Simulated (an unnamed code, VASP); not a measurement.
# ZrSbAsSe2 in two plane-wave programs

One calculation is typed for both programs; each brings its own data sets. How far apart do they land? The cell is taken from a series of runs on this material, whose earlier steps may have relaxed, scaled, displaced or heated it; both programs get it as it stands.

Method: plane waves, with VASP 6.6.1 beside it; HSE06, in the unnamed code.

## Step 1: The starting structure

The cell holds 5 atoms: 1 Zr, 2 Se, 1 As and 1 Sb. Cell: a = 3.771 Å, b = 3.771 Å, c = 38.900 Å, α = 90.0°, β = 90.0°, γ = 120.0°. Vacuum lies along c.

## Step 2: VASP: single point, HSE06

A single point takes one fixed geometry, so differences don't come from the geometry; what else differs is listed under the comparison.

Lines of VASP's logs that name or quote its potential files are left out.

The run reads the wave functions of an earlier VASP run, which isn't shown here.

INCAR

```
SYSTEM = ZrSbAsSe2
PREC = Accurate
ENCUT = 400
EDIFF = 1E-06
NELM = 100
ISMEAR = -1
SIGMA = 0.03
LREAL = .FALSE.
ALGO = Normal
LHFCALC = .TRUE.
AEXX = 0.25
GGA = PE
HFSCREEN = 0.208
LASPH = .TRUE.
NBANDS = 23
PRECFOCK = Fast
LORBIT = 11
LWAVE = .FALSE.
LCHARG = .FALSE.
ISIF = 2
LDIPOL = .TRUE.
IDIPOL = 3
DIPOL = 0.5 0.5 0.496
LVHAR = .TRUE.
```

POSCAR

```
ZrSbAsSe2
1.0
    3.7710184449      0.0000000000      0.0000000000
   -1.8855092225      3.2657977715      0.0000000000
    0.0000000000      0.0000000000     38.9000000000
Zr Se As Sb
1 2 1 1
Direct
    0.0000000000      0.0000000000      0.4400023825
    0.3333333333      0.6666666667      0.4811120419
    0.6666666667      0.3333333333      0.3993817782
    0.3333333333      0.6666666667      0.6006182218
    0.0000000000      0.0000000000      0.5606150392
```

KPOINTS

```
Automatic mesh
0
Gamma
3 3 1
0 0 0
```

Potentials, in the order of the species: Zr_sv, Se, As and Sb (PBE family, release 64).

On the command line:

```bash
export OMP_NUM_THREADS=3
mpirun -np 1 vasp_std
```

Numbers of over 12 decimals in the logs are rounded to 6 here.

The program printed:

```text
[banner, memory and clock lines left out]
running    1 mpi-ranks, on    1 nodes
 distrk:  each k-point on    1 cores,    1 groups
 distr:  one band on    1 cores,    1 groups
 Offloading initialized ...    1 GPUs detected
 POSCAR found type information on POSCAR ZrSeAsSb
 POSCAR found :  4 types and       5 ions
 LDA part: xc-table for (Slater+PW92), standard interpolation
 found WAVECAR, reading the header
 POSCAR, INCAR and KPOINTS ok, starting setup
 FFT: planning ... GRIDC
 FFT: planning ... GRID_SOFT
 FFT: planning ... GRID
 reading WAVECAR
 the WAVECAR file was read successfully
 initial charge from wavefunction
 entering main loop
       N       E                     dE             d eps       ncg     rms          rms(c)
DAV:   1    -0.332870500284E+02   -0.33287E+02   -0.26436E+00   138   0.938E+00    0.152E+01
DAV:   2    -0.332748525352E+02    0.12197E-01   -0.15082E-01   182   0.257E+00    0.104E+01
DAV:   3    -0.332682050829E+02    0.66475E-02   -0.45873E-02   167   0.113E+00    0.640E+00
DAV:   4    -0.332685774396E+02   -0.37236E-03   -0.68454E-03   199   0.384E-01    0.387E+00
DAV:   5    -0.332678050374E+02    0.77240E-03   -0.15120E-03   159   0.221E-01    0.231E+00
DAV:   6    -0.332677822622E+02    0.22775E-04   -0.58277E-04   166   0.118E-01    0.137E+00
DAV:   7    -0.332677618819E+02    0.20380E-04   -0.76542E-05   182   0.503E-02    0.807E-01
DAV:   8    -0.332677709965E+02   -0.91147E-05   -0.24894E-05   175   0.288E-02    0.473E-01
DAV:   9    -0.332677859440E+02   -0.14948E-04   -0.61513E-06   166   0.155E-02    0.278E-01
DAV:  10    -0.332677989471E+02   -0.13003E-04   -0.23863E-06   134   0.100E-02    0.165E-01
DAV:  11    -0.332678094758E+02   -0.10529E-04   -0.12114E-06   119   0.687E-03    0.978E-02
DAV:  12    -0.332678177498E+02   -0.82740E-05   -0.64481E-07   126   0.436E-03    0.578E-02
DAV:  13    -0.332678240691E+02   -0.63193E-05   -0.40722E-07   126   0.331E-03    0.342E-02
DAV:  14    -0.332678292305E+02   -0.51614E-05   -0.30958E-07   126   0.269E-03    0.203E-02
DAV:  15    -0.332678331674E+02   -0.39369E-05   -0.22246E-07   118   0.222E-03    0.121E-02
DAV:  16    -0.332678362198E+02   -0.30524E-05   -0.21189E-07   126   0.189E-03    0.723E-03
DAV:  17    -0.332678389230E+02   -0.27032E-05   -0.15306E-07   125   0.163E-03    0.445E-03
DAV:  18    -0.332678409402E+02   -0.20172E-05   -0.14448E-07   118   0.143E-03    0.288E-03
DAV:  19    -0.332678425568E+02   -0.16166E-05   -0.11315E-07   104   0.126E-03    0.206E-03
DAV:  20    -0.332678440913E+02   -0.15346E-05   -0.10298E-07   104   0.117E-03    0.167E-03
DAV:  21    -0.332678451290E+02   -0.10377E-05   -0.89920E-08   104   0.105E-03    0.150E-03
DAV:  22    -0.332678460412E+02   -0.91215E-06   -0.78472E-08    97   0.979E-04
   1 F= -.33267846E+02 E0= -.33266800E+02  d E =-.209219E-02
```

OUTCAR, selected parts (step 2):

```text
ion  position               nearest neighbor table
   1  0.000  0.000  0.440-   3 2.69   3 2.69   3 2.69   2 2.70   2 2.70   2 2.70
   2  0.333  0.667  0.481-   1 2.70   1 2.70   1 2.70
   3  0.667  0.333  0.399-   1 2.69   1 2.69   1 2.69
   4  0.333  0.667  0.601-   5 2.68   5 2.68   5 2.68
   5  0.000  0.000  0.561-   4 2.68   4 2.68   4 2.68

  LATTYP: Found a hexagonal cell.
 ALAT       =     3.7710184449
 C/A-ratio  =    10.3155157071

 Subroutine GETGRP returns: Found  6 space group operations
 (whereof  6 operations were pure point group operations)

The static configuration has the point symmetry C_3v.

 Found      3 irreducible k-points:

   k-points           NKPTS =      3   k-points in BZ     NKDIM =      9   number of bands    NBANDS=     23

   dimension x,y,z NGX =    28 NGY =   28 NGZ =  256
   dimension x,y,z NGXF=    56 NGYF=   56 NGZF=  512

   ENCUT  =  400.0 eV  29.40 Ry    5.42 a.u.   6.15  6.15 63.44*2*pi/ulx,y,z

   NELECT =      34.0000    total number of electrons

 k-points in reciprocal lattice and weights: Automatic mesh
   0.00000000  0.00000000  0.00000000       0.111
   0.33333333  0.00000000  0.00000000       0.667
   0.33333333  0.33333333  0.00000000       0.222

  exchange ACFDT corr.  =         0.00000000  see jH, gK, PRB 81, 115126

 dipolmoment           0.000000      0.000000      0.018867 electrons x Angstroem

 average (electrostatic) potential at core
       1 -82.9241       2 -56.7564       3 -56.7172       4 -52.6104       5 -90.6503

 E-fermi :  -2.2881

 k-point     1 :       0.0000    0.0000    0.0000
  band No.  band energies     occupation
    ...
     13      -3.4849      2.00000
     14      -3.4849      2.00000
     15      -2.8775      2.00000
     16      -2.4171      1.97321
     17      -2.4171      1.97321
     18      -1.5428      0.00000
     19      -1.5428      0.00000
     20      -0.8979      0.00000
     21       0.5389      0.00000
     22       1.6069      0.00000
    ...

 k-point     2 :       0.3333    0.0000    0.0000
  band No.  band energies     occupation
    ...
     13      -6.0386      2.00000
     14      -4.7644      2.00000
     15      -4.6663      2.00000
     16      -3.9940      2.00000
     17      -3.5090      2.00000
     18      -2.1259      0.00893
     19      -0.5235      0.00000
     20      -0.0919      0.00000
     21       0.2667      0.00000
     22       1.5532      0.00000
    ...

 k-point     3 :       0.3333    0.3333    0.0000
  band No.  band energies     occupation
    ...
     13      -6.1539      2.00000
     14      -5.8811      2.00000
     15      -5.8136      2.00000
     16      -4.7968      2.00000
     17      -4.3839      2.00000
     18      -0.7273      0.00000
     19      -0.7162      0.00000
     20      -0.2051      0.00000
     21      -0.0060      0.00000
     22       1.5803      0.00000
    ...

  Total        2.5210100      2.5210100     -1.9452532     -0.0000000      0.0000000     -0.0000000
  in kB        8.4311652      8.4311652     -6.5056273     -0.0000000      0.0000000     -0.0000000
  external PRESSURE =       3.4522344 kB  Pullay stress =       0.0000000 kB

  energy-cutoff  :      400.00
  volume of cell :      479.07
      direct lattice vectors                 reciprocal lattice vectors
     3.771018445  0.000000000  0.000000000     0.265180352  0.153101948 -0.000000000
    -1.885509223  3.265797771  0.000000000     0.000000000  0.306203896  0.000000000
     0.000000000  0.000000000 38.900000000     0.000000000 -0.000000000  0.025706941

 POSITION                                       TOTAL-FORCE (eV/Angst)
 -----------------------------------------------------------------------------------
      0.00000      0.00000     17.11609        -0.000000      0.000000      0.032888
     -0.00000      2.17720     18.71526         0.000000      0.000000     -0.426568
      1.88551      1.08860     15.53595         0.000000      0.000000      0.264913
     -0.00000      2.17720     23.36405        -0.000000     -0.000000     -0.896680
      0.00000      0.00000     21.80793        -0.000000      0.000000      1.025447
 -----------------------------------------------------------------------------------
    total drift:                                0.000000      0.000000     -0.000367

  FREE ENERGIE OF THE ION-ELECTRON SYSTEM (eV)
  ---------------------------------------------------
  free  energy   TOTEN  =       -33.2678460412 eV

  energy  without entropy=      -33.2657538465  energy(sigma->0) =      -33.26679994

 vacuum level on the upper side and lower side of the slab         2.882         2.605

 total charge
# of ion       s       p       d       tot
------------------------------------------
    1        2.162   6.019   1.337   9.517
    2        1.470   2.469   0.028   3.967
    3        1.470   2.477   0.026   3.972
    4        1.308   1.433   0.033   2.774
    5        1.229   1.327   0.043   2.599
--------------------------------------------------
tot          7.640  13.724   1.467  22.830
```

(Continued in part 2 of 2.)

[Lines on the potential files, build, host, timing and source positions are cut from VASP's logs without a mark.]

[Logs are printed without paths, hosts, clocks, repeated set-up lines and the standing remarks that a program may print on its own settings, such as how far it seeks lower states.]

[Hosts, paths, dates, database ids (printed as entryN), source tags and the programs' standing remarks are cut or masked in the printed files.]

[VASP runs that did not converge can be left out without a line of their own.]
